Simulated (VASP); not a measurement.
VASP runs on Mg$_{2}$Si (antifluorite) share one base input (PBE GGA, plane waves, VASP's PBE PAW potentials (set 64)) and change the settings named in each case.

INCAR:
```
SYSTEM = Mg2Si
PREC = Accurate
ENCUT = 400
EDIFF = 1E-6
NELM = 100
ALGO = Normal
LREAL = .FALSE.
LASPH = .TRUE.
ISMEAR = 0
SIGMA = 0.05
GGA = PE
LWAVE = .FALSE.
LCHARG = .FALSE.
ISIF = 2
```

POSCAR:
```
Mg2Si
1
    0.0000000000     3.0961320000     3.2403470000
    3.1311120000     0.0000000000     3.2403470000
    3.1311120000     3.0961320000     0.0000000000
Mg Si
2 1
Direct
  0.2500000000   0.2500000000   0.2500000000
  0.7500000000   0.7500000000   0.7500000000
 -0.0120330000   0.0120330000   0.0120330000
```

**KPOINTS**
```
Automatic mesh
0
Gamma
6 6 6
0 0 0
```

POTCAR, in this order: Mg Si (PBE.64 set). Program: vasp_std.

```json
[
 {"change": "base run", "E(σ→0) (eV/atom)": "-2.9511", "pressure (GPa)": "1.44", "plane waves": "1154"},
 {"change": "PREC = Low", "E(σ→0) (eV/atom)": "-2.9511", "pressure (GPa)": "1.43", "plane waves": "1154"},
 {"change": "PREC = Normal", "E(σ→0) (eV/atom)": "-2.9511", "pressure (GPa)": "1.44", "plane waves": "1154"},
 {"change": "PREC = Single", "E(σ→0) (eV/atom)": "-2.9511", "pressure (GPa)": "1.44", "plane waves": "1154"},
 {"change": "ADDGRID = .TRUE.", "E(σ→0) (eV/atom)": "-2.9511", "pressure (GPa)": "1.44", "plane waves": "1154"},
 {"change": "LASPH = .FALSE.", "E(σ→0) (eV/atom)": "-2.9511", "pressure (GPa)": "1.44", "plane waves": "1154"},
 {"change": "LREAL = Auto", "E(σ→0) (eV/atom)": "-2.9513", "pressure (GPa)": "1.45", "plane waves": "1154"}
]
```

The compound is Mg2Si in a distorted antifluorite structure: the cubic cell is strained to an orthorhombic one and the Si atom is displaced from its ideal site. Nothing was relaxed, so the energy and pressure are not those of the equilibrium crystal.
